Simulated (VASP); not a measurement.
# AlNi3 with r2SCAN + rVV10: from relaxation to properties, part 6 of 13

Aim: relax AlNi3, then compute properties on the relaxed cell. The start is a computed cell from the Materials Project.

VASP 6.6.1, plane waves and PAW; the level of theory is named at each step.

Still holding for the runs below: The k-mesh is coarse for a metal.

So far. Step 6 (Magnetic order: antiferromagnetic, q = (1/2, 1/2, 0)): The energy lies +19.8 meV an atom from the first pattern. The moments fall under 0.1 μB, and the mesh shows no gap. Step 7 (The orders side by side): The session goes on in the lowest magnetic state found: ferromagnetic. Runs that ended non-magnetic differ by up to 4.1 meV an atom among themselves, which is the error from the unlike meshes of the cells.

## Step 8: Relaxing cell and atoms (r2SCAN + rVV10)

This step: r2SCAN with rVV10, spin-polarised from a ferromagnetic start; plane waves and PAW (Al, Ni) (VASP 6.6.1).

System of this step: AlNi3. The structure is cubic, space group Pm-3m (No. 221). The conventional cell has a = 3.523 Å, b = 3.523 Å, c = 3.523 Å, α = 90.00°, β = 90.00°, γ = 90.00°. Nearest to Al lie 12 Ni at 2.49 Å. Ni has 4 Al at 2.49 Å and 8 Ni at 2.49 Å nearest. Farther neighbours are not listed.

Properties are meant for the cell that this level of theory prefers, so cell and atoms are relaxed first (ISIF = 3) until forces and stress are small; EDIFFG sets the threshold.

Input file INCAR:

```
SYSTEM = AlNi3
PREC = Accurate
ENCUT = 400
EDIFF = 1E-06
NELM = 100
ISMEAR = 1
SIGMA = 0.2
LREAL = .FALSE.
ALGO = Normal
METAGGA = R2SCAN
LUSE_VDW = .TRUE.
IVDW_NL = 2
BPARAM = 11.95
CPARAM = 0.0093
LASPH = .TRUE.
NBANDS = 25
ISPIN = 2
MAGMOM = -0.02 0.32 0.32 0.32
LMAXMIX = 4
LORBIT = 11
LWAVE = .FALSE.
LCHARG = .FALSE.
KPAR = 8
IBRION = 2
NSW = 60
ISIF = 3
EDIFFG = -0.01
```

Input file POSCAR:

```
AlNi3
1.0
    3.5230547267      0.0000000000      0.0000000000
    0.0000000000      3.5230547267      0.0000000000
    0.0000000000      0.0000000000      3.5230547267
Al Ni
1 3
Direct
    0.0000000000      0.0000000000      0.0000000000
    0.0000000000      0.5000000000      0.5000000000
    0.5000000000      0.0000000000      0.5000000000
    0.5000000000      0.5000000000      0.0000000000
```

Input file KPOINTS:

```
Automatic mesh
0
Gamma
6 6 6
0 0 0
```

Potentials, in the order of the species: Al and Ni (PBE family, release 64).

Command:

```bash
mpirun -np 8 vasp_std
```

The log of the run:

```text
[... set-up lines as in an earlier step ...]
 entering main loop
       N       E                     dE             d eps       ncg     rms          rms(c)
Total rVV10 correction in eV:      0.8507140    38.8319069
Total rVV10 correction in eV:      0.8507140    38.8319069
Total rVV10 correction in eV:      0.8507140    38.8319069
Total rVV10 correction in eV:      0.8507140    38.8319069
Total rVV10 correction in eV:      0.8507140    38.8319069
Total rVV10 correction in eV:      0.8507140    38.8319069
Total rVV10 correction in eV:      0.8507140    38.8319069
Total rVV10 correction in eV:      0.8507140    38.8319069
DAV:   1     0.147379618379E+03    0.14738E+03   -0.12257E+04  2056   0.144E+03
DAV:   2    -0.431373244634E+02   -0.19052E+03   -0.17801E+03  2005   0.292E+02
DAV:   3    -0.516585969048E+02   -0.85213E+01   -0.80978E+01  2345   0.842E+01
DAV:   4    -0.517902553398E+02   -0.13166E+00   -0.13155E+00  2425   0.940E+00
DAV:   5    -0.517949137422E+02   -0.46584E-02   -0.46582E-02  2480   0.160E+00    0.207E+01
Total rVV10 correction in eV:      0.7752325    38.8319128
Total rVV10 correction in eV:      0.7752325    38.8319128
Total rVV10 correction in eV:      0.7752325    38.8319128
Total rVV10 correction in eV:      0.7752325    38.8319128
Total rVV10 correction in eV:      0.7752325    38.8319128
Total rVV10 correction in eV:      0.7752325    38.8319128
Total rVV10 correction in eV:      0.7752325    38.8319128
Total rVV10 correction in eV:      0.7752325    38.8319128
DAV:   6    -0.489152650896E+02    0.28796E+01   -0.47729E+01  2212   0.125E+02    0.221E+01
Total rVV10 correction in eV:      0.8092513    38.8319134
Total rVV10 correction in eV:      0.8092513    38.8319134
Total rVV10 correction in eV:      0.8092513    38.8319134
Total rVV10 correction in eV:      0.8092513    38.8319134
Total rVV10 correction in eV:      0.8092513    38.8319134
Total rVV10 correction in eV:      0.8092513    38.8319134
Total rVV10 correction in eV:      0.8092513    38.8319134
Total rVV10 correction in eV:      0.8092513    38.8319134
DAV:   7    -0.434232646747E+02    0.54920E+01   -0.13688E+01  2338   0.627E+01    0.304E+00
Total rVV10 correction in eV:      0.8056491    38.8319131
Total rVV10 correction in eV:      0.8056491    38.8319131
Total rVV10 correction in eV:      0.8056491    38.8319131
Total rVV10 correction in eV:      0.8056491    38.8319131
Total rVV10 correction in eV:      0.8056491    38.8319131
Total rVV10 correction in eV:      0.8056491    38.8319131
Total rVV10 correction in eV:      0.8056491    38.8319131
Total rVV10 correction in eV:      0.8056491    38.8319131
DAV:   8    -0.435037854662E+02   -0.80521E-01   -0.36414E-01  2333   0.569E+00    0.208E+00
Total rVV10 correction in eV:      0.8004654    38.8319131
Total rVV10 correction in eV:      0.8004654    38.8319131
Total rVV10 correction in eV:      0.8004654    38.8319131
Total rVV10 correction in eV:      0.8004654    38.8319131
Total rVV10 correction in eV:      0.8004654    38.8319131
Total rVV10 correction in eV:      0.8004654    38.8319131
Total rVV10 correction in eV:      0.8004654    38.8319131
Total rVV10 correction in eV:      0.8004654    38.8319131
DAV:   9    -0.435012795179E+02    0.25059E-02   -0.57469E-02  2716   0.437E+00    0.860E-01
Total rVV10 correction in eV:      0.7992363    38.8319132
Total rVV10 correction in eV:      0.7992363    38.8319132
Total rVV10 correction in eV:      0.7992363    38.8319132
Total rVV10 correction in eV:      0.7992363    38.8319132
Total rVV10 correction in eV:      0.7992363    38.8319132
Total rVV10 correction in eV:      0.7992363    38.8319132
Total rVV10 correction in eV:      0.7992363    38.8319132
Total rVV10 correction in eV:      0.7992363    38.8319132
DAV:  10    -0.435036101737E+02   -0.23307E-02   -0.13846E-02  2311   0.142E+00    0.417E-01
Total rVV10 correction in eV:      0.7988505    38.8319132
Total rVV10 correction in eV:      0.7988505    38.8319132
Total rVV10 correction in eV:      0.7988505    38.8319132
Total rVV10 correction in eV:      0.7988505    38.8319132
Total rVV10 correction in eV:      0.7988505    38.8319132
Total rVV10 correction in eV:      0.7988505    38.8319132
Total rVV10 correction in eV:      0.7988505    38.8319132
Total rVV10 correction in eV:      0.7988505    38.8319132
DAV:  11    -0.435040150876E+02   -0.40491E-03   -0.14853E-03  2330   0.496E-01    0.225E-01
Total rVV10 correction in eV:      0.7984122    38.8319132
Total rVV10 correction in eV:      0.7984122    38.8319132
Total rVV10 correction in eV:      0.7984122    38.8319132
Total rVV10 correction in eV:      0.7984122    38.8319132
Total rVV10 correction in eV:      0.7984122    38.8319132
Total rVV10 correction in eV:      0.7984122    38.8319132
Total rVV10 correction in eV:      0.7984122    38.8319132
Total rVV10 correction in eV:      0.7984122    38.8319132
DAV:  12    -0.435041004644E+02   -0.85377E-04   -0.47285E-04  2403   0.328E-01    0.793E-02
Total rVV10 correction in eV:      0.7985951    38.8319132
Total rVV10 correction in eV:      0.7985951    38.8319132
Total rVV10 correction in eV:      0.7985951    38.8319132
Total rVV10 correction in eV:      0.7985951    38.8319132
Total rVV10 correction in eV:      0.7985951    38.8319132
Total rVV10 correction in eV:      0.7985951    38.8319132
Total rVV10 correction in eV:      0.7985951    38.8319132
Total rVV10 correction in eV:      0.7985951    38.8319132
DAV:  13    -0.435040752965E+02    0.25168E-04   -0.15483E-04  2262   0.179E-01    0.164E-02
Total rVV10 correction in eV:      0.7986119    38.8319132
Total rVV10 correction in eV:      0.7986119    38.8319132
Total rVV10 correction in eV:      0.7986119    38.8319132
Total rVV10 correction in eV:      0.7986119    38.8319132
Total rVV10 correction in eV:      0.7986119    38.8319132
Total rVV10 correction in eV:      0.7986119    38.8319132
Total rVV10 correction in eV:      0.7986119    38.8319132
Total rVV10 correction in eV:      0.7986119    38.8319132
DAV:  14    -0.435040744616E+02    0.83487E-06   -0.64233E-06  2297   0.292E-02
Total rVV10 correction in eV:      0.7986506    38.8319132
Total rVV10 correction in eV:      0.7986506    38.8319132
Total rVV10 correction in eV:      0.7986506    38.8319132
Total rVV10 correction in eV:      0.7986506    38.8319132
Total rVV10 correction in eV:      0.7986506    38.8319132
Total rVV10 correction in eV:      0.7986506    38.8319132
Total rVV10 correction in eV:      0.7986506    38.8319132
Total rVV10 correction in eV:      0.7986506    38.8319132
Total rVV10 correction in eV:      0.7986219    38.8319132
Total rVV10 correction in eV:      0.7986219    38.8319132
[...]
Total rVV10 correction in eV:      0.7938373    38.8319128
Total rVV10 correction in eV:      0.7938373    38.8319128
Total rVV10 correction in eV:      0.7938373    38.8319128
Total rVV10 correction in eV:      0.7938373    38.8319128
Total rVV10 correction in eV:      0.7938373    38.8319128
Total rVV10 correction in eV:      0.7938373    38.8319128
Total rVV10 correction in eV:      0.7938373    38.8319128
Total rVV10 correction in eV:      0.7938373    38.8319128
DAV:   9    -0.435043147329E+02    0.93413E-06   -0.32170E-07  1018   0.737E-03
Total rVV10 correction in eV:      0.7938489    38.8319128
Total rVV10 correction in eV:      0.7938489    38.8319128
Total rVV10 correction in eV:      0.7938489    38.8319128
Total rVV10 correction in eV:      0.7938489    38.8319128
Total rVV10 correction in eV:      0.7938489    38.8319128
Total rVV10 correction in eV:      0.7938489    38.8319128
Total rVV10 correction in eV:      0.7938489    38.8319128
Total rVV10 correction in eV:      0.7938489    38.8319128
Total rVV10 correction in eV:      0.7938418    38.8319128
Total rVV10 correction in eV:      0.7938418    38.8319128
Total rVV10 correction in eV:      0.7938418    38.8319128
Total rVV10 correction in eV:      0.7938418    38.8319128
Total rVV10 correction in eV:      0.7938418    38.8319128
Total rVV10 correction in eV:      0.7938418    38.8319128
Total rVV10 correction in eV:      0.7938418    38.8319128
Total rVV10 correction in eV:      0.7938418    38.8319128
   2 F= -.43504315E+02 E0= -.43506787E+02  d E =-.240271E-03  mag=     0.8519
 trial-energy change:   -0.000240  1 .order   -0.000018   -0.004061    0.004024
 step:   0.5431(harm=  0.5023)  dis= 0.00000  next Energy=   -43.505213 (dE=-0.114E-02)
 bond charge predicted
       N       E                     dE             d eps       ncg     rms          rms(c)
Total rVV10 correction in eV:      0.7942712    38.8319128
Total rVV10 correction in eV:      0.7942712    38.8319128
Total rVV10 correction in eV:      0.7942712    38.8319128
Total rVV10 correction in eV:      0.7942712    38.8319128
Total rVV10 correction in eV:      0.7942712    38.8319128
Total rVV10 correction in eV:      0.7942712    38.8319128
Total rVV10 correction in eV:      0.7942712    38.8319128
Total rVV10 correction in eV:      0.7942712    38.8319128
DAV:   1    -0.435252806605E+02   -0.20965E-01   -0.16055E-01  2022   0.634E+00    0.124E+00
Total rVV10 correction in eV:      0.7983165    38.8319131
Total rVV10 correction in eV:      0.7983165    38.8319131
Total rVV10 correction in eV:      0.7983165    38.8319131
Total rVV10 correction in eV:      0.7983165    38.8319131
Total rVV10 correction in eV:      0.7983165    38.8319131
Total rVV10 correction in eV:      0.7983165    38.8319131
Total rVV10 correction in eV:      0.7983165    38.8319131
Total rVV10 correction in eV:      0.7983165    38.8319131
DAV:   2    -0.435215005171E+02    0.37801E-02   -0.14350E-01  2310   0.704E+00    0.997E-01
Total rVV10 correction in eV:      0.7961416    38.8319130
Total rVV10 correction in eV:      0.7961416    38.8319130
Total rVV10 correction in eV:      0.7961416    38.8319130
Total rVV10 correction in eV:      0.7961416    38.8319130
Total rVV10 correction in eV:      0.7961416    38.8319130
Total rVV10 correction in eV:      0.7961416    38.8319130
Total rVV10 correction in eV:      0.7961416    38.8319130
Total rVV10 correction in eV:      0.7961416    38.8319130
DAV:   3    -0.435053721244E+02    0.16128E-01   -0.39306E-02  2309   0.375E+00    0.193E-01
Total rVV10 correction in eV:      0.7961225    38.8319130
Total rVV10 correction in eV:      0.7961225    38.8319130
Total rVV10 correction in eV:      0.7961225    38.8319130
Total rVV10 correction in eV:      0.7961225    38.8319130
Total rVV10 correction in eV:      0.7961225    38.8319130
Total rVV10 correction in eV:      0.7961225    38.8319130
Total rVV10 correction in eV:      0.7961225    38.8319130
Total rVV10 correction in eV:      0.7961225    38.8319130
DAV:   4    -0.435052396199E+02    0.13250E-03   -0.69363E-04  2280   0.259E-01    0.855E-02
Total rVV10 correction in eV:      0.7961031    38.8319130
Total rVV10 correction in eV:      0.7961031    38.8319130
Total rVV10 correction in eV:      0.7961031    38.8319130
Total rVV10 correction in eV:      0.7961031    38.8319130
Total rVV10 correction in eV:      0.7961031    38.8319130
Total rVV10 correction in eV:      0.7961031    38.8319130
Total rVV10 correction in eV:      0.7961031    38.8319130
Total rVV10 correction in eV:      0.7961031    38.8319130
DAV:   5    -0.435052251952E+02    0.14425E-04   -0.54786E-05  2256   0.610E-02    0.220E-02
Total rVV10 correction in eV:      0.7960818    38.8319130
Total rVV10 correction in eV:      0.7960818    38.8319130
Total rVV10 correction in eV:      0.7960818    38.8319130
Total rVV10 correction in eV:      0.7960818    38.8319130
Total rVV10 correction in eV:      0.7960818    38.8319130
Total rVV10 correction in eV:      0.7960818    38.8319130
Total rVV10 correction in eV:      0.7960818    38.8319130
Total rVV10 correction in eV:      0.7960818    38.8319130
DAV:   6    -0.435052332180E+02   -0.80228E-05   -0.48245E-06  2045   0.189E-02    0.125E-02
Total rVV10 correction in eV:      0.7960481    38.8319130
Total rVV10 correction in eV:      0.7960481    38.8319130
Total rVV10 correction in eV:      0.7960481    38.8319130
Total rVV10 correction in eV:      0.7960481    38.8319130
Total rVV10 correction in eV:      0.7960481    38.8319130
Total rVV10 correction in eV:      0.7960481    38.8319130
Total rVV10 correction in eV:      0.7960481    38.8319130
Total rVV10 correction in eV:      0.7960481    38.8319130
DAV:   7    -0.435052406014E+02   -0.73834E-05   -0.19511E-06  1629   0.136E-02    0.576E-03
Total rVV10 correction in eV:      0.7960374    38.8319130
Total rVV10 correction in eV:      0.7960374    38.8319130
Total rVV10 correction in eV:      0.7960374    38.8319130
Total rVV10 correction in eV:      0.7960374    38.8319130
Total rVV10 correction in eV:      0.7960374    38.8319130
Total rVV10 correction in eV:      0.7960374    38.8319130
Total rVV10 correction in eV:      0.7960374    38.8319130
Total rVV10 correction in eV:      0.7960374    38.8319130
DAV:   8    -0.435052425084E+02   -0.19070E-05   -0.27698E-07  1007   0.572E-03    0.200E-03
Total rVV10 correction in eV:      0.7960339    38.8319130
Total rVV10 correction in eV:      0.7960339    38.8319130
Total rVV10 correction in eV:      0.7960339    38.8319130
Total rVV10 correction in eV:      0.7960339    38.8319130
Total rVV10 correction in eV:      0.7960339    38.8319130
Total rVV10 correction in eV:      0.7960339    38.8319130
Total rVV10 correction in eV:      0.7960339    38.8319130
Total rVV10 correction in eV:      0.7960339    38.8319130
DAV:   9    -0.435052430536E+02   -0.54519E-06   -0.73281E-08  1009   0.269E-03
Total rVV10 correction in eV:      0.7960298    38.8319130
Total rVV10 correction in eV:      0.7960298    38.8319130
Total rVV10 correction in eV:      0.7960298    38.8319130
Total rVV10 correction in eV:      0.7960298    38.8319130
Total rVV10 correction in eV:      0.7960298    38.8319130
Total rVV10 correction in eV:      0.7960298    38.8319130
Total rVV10 correction in eV:      0.7960298    38.8319130
Total rVV10 correction in eV:      0.7960298    38.8319130
Total rVV10 correction in eV:      0.7960322    38.8319130
Total rVV10 correction in eV:      0.7960322    38.8319130
Total rVV10 correction in eV:      0.7960322    38.8319130
Total rVV10 correction in eV:      0.7960322    38.8319130
Total rVV10 correction in eV:      0.7960322    38.8319130
Total rVV10 correction in eV:      0.7960322    38.8319130
Total rVV10 correction in eV:      0.7960322    38.8319130
Total rVV10 correction in eV:      0.7960322    38.8319130
   3 F= -.43505243E+02 E0= -.43507733E+02  d E =-.116859E-02  mag=     0.8534
 curvature:  -0.25 expect dE=-0.438E-06 dE for cont linesearch -0.438E-06
 trial: gam= 0.00000 g(F)=  0.132E-65 g(S)=  0.176E-05 ort =-0.845E-04 (trialstep = 0.909E+00)
 search vector abs. value=  0.176E-05
 reached required accuracy - stopping structural energy minimisation
```

Wall time 1.7 min (8 MPI ranks of Intel Xeon Platinum 8259CL at 2.50GHz (Skylake/Cascade Lake), shared host); peak memory 2 GiB.

From OUTCAR (step 8):

```text
   k-points           NKPTS =     20   k-points in BZ     NKDIM =     20   number of bands    NBANDS=     25

   NELECT =      33.0000    total number of electrons

 E-fermi :   9.8942

 spin component 1
 k-point     1 :       0.0000    0.0000    0.0000
  band No.  band energies     occupation
    ...
     12       9.0536      1.00000
     13       9.3946      1.00117
     14       9.5053      1.00953
     15       9.5053      1.00953
     16       9.5053      1.00953
     17      10.7868     -0.00000
     18      10.7868     -0.00000
     19      10.7868     -0.00000
     20      16.7590      0.00000
     21      16.7590      0.00000
    ...

 k-point     2 :       0.1667    0.0000    0.0000
  band No.  band energies     occupation
    ...
     13       8.9878      1.00000
     14       9.0545      1.00000
     15       9.2684      1.00004
     16       9.5058      1.00959
     17       9.6101      1.03100
     18      11.7606     -0.00000
     19      11.7606     -0.00000
     20      16.7161      0.00000
     21      17.4701      0.00000
     22      19.3066      0.00000
    ...

  Total        0.0069700      0.0069700      0.0069700      0.0000000     -0.0000000      0.0000000
  in kB        0.2570665      0.2570665      0.2570665      0.0000000     -0.0000000      0.0000000
  external PRESSURE =       0.2570665 kB  Pullay stress =       0.0000000 kB

 POSITION                                       TOTAL-FORCE (eV/Angst)
 -----------------------------------------------------------------------------------
      0.00000      0.00000      0.00000        -0.000000     -0.000000      0.000000
      0.00000      1.75766      1.75766         0.000000      0.000000      0.000000
      1.75766      0.00000      1.75766         0.000000      0.000000      0.000000
      1.75766      1.75766     -0.00000        -0.000000     -0.000000      0.000000
 -----------------------------------------------------------------------------------
    total drift:                                0.000000     -0.000000     -0.000000

  FREE ENERGIE OF THE ION-ELECTRON SYSTEM (eV)
  ---------------------------------------------------
  free  energy   TOTEN  =       -43.5052430536 eV

  energy  without entropy=      -43.5127139847  energy(sigma->0) =      -43.50773336

 reached required accuracy - stopping structural energy minimisation

 magnetization (x)
# of ion       s       p       d       tot
------------------------------------------
    1       -0.004  -0.016   0.000  -0.020
    2       -0.008  -0.029   0.360   0.323
    3       -0.008  -0.029   0.360   0.323
    4       -0.008  -0.029   0.360   0.323
--------------------------------------------------
tot         -0.028  -0.104   1.081   0.949

[... 6 parts as in an earlier step ...]

[... 15 further parts left out ...]
```

The magnetic order is the only one that the search above brought to convergence with its moments; longer or canted patterns were not tried. The run keeps the 48 symmetry operations of its start, so it cannot find a distortion of lower symmetry.

Relaxation path:

```csv
step,energy less that of the first step (eV),largest force (eV/Å),pressure (GPa),volume (Å³)
1,0.0000,0.0000,-1.23,43.73
2,-0.0002,0.0000,1.23,43.20
3,-0.0012,0.0000,0.03,43.44
```

```csv
"conventional cell, symmetrised",before,after,change
a (Å),3.523,3.515,-0.2 %
b (Å),3.523,3.515,-0.2 %
c (Å),3.523,3.515,-0.2 %
volume (Å³/atom),10.93,10.86,-0.7 %
```

Final coordinates:

```
Al Ni
1.0
     3.51532    0.00000    0.00000
     0.00000    3.51532    0.00000
     0.00000    0.00000    3.51532
Al Ni
1 3
Direct
  0.00000 0.00000 0.00000
  0.00000 0.50000 0.50000
  0.50000 0.00000 0.50000
  0.50000 0.50000 0.00000
```

Numbers from this step:

```yaml
electrons: 33
bands: 25
irreducible_k_points: 20
symmetry_operations: 48
free_energy_toten: -43.51 eV
energy_at_zero_smearing: -43.51 eV
fermi_energy: 9.894 eV
pressure: 0.02571 GPa
moment_of_the_cell_from_the_last_line_of_the_log: 0.8534 μB
scf_cycles_over_all_ionic_steps: 32
```

Spin moment in the PAW sphere by atom:

```csv
atom,spin moment in the PAW sphere (μB)
Al1,-0.020
Ni2,0.323
Ni3,0.323
Ni4,0.323
```

It ends with forces that vanish by symmetry and a pressure of 0.03 GPa.

(Part 6 of 13 ends here.)

[Lines on the potential files, build, host, timing and source positions are cut from VASP's logs without a mark.]

[Logs are printed without paths, hosts, clocks, repeated set-up lines and the standing remarks that a program may print on its own settings, such as how far it seeks lower states.]

[Hosts, paths, dates, database ids (printed as entryN), source tags and the programs' standing remarks are cut or masked in the printed files.]

[A measured line is paired with the nearest computed mode of its activity, which favours agreement.]

[In band tables of VASP the shares of atoms and orbitals are scaled to a sum of 1 inside the atoms' spheres.]
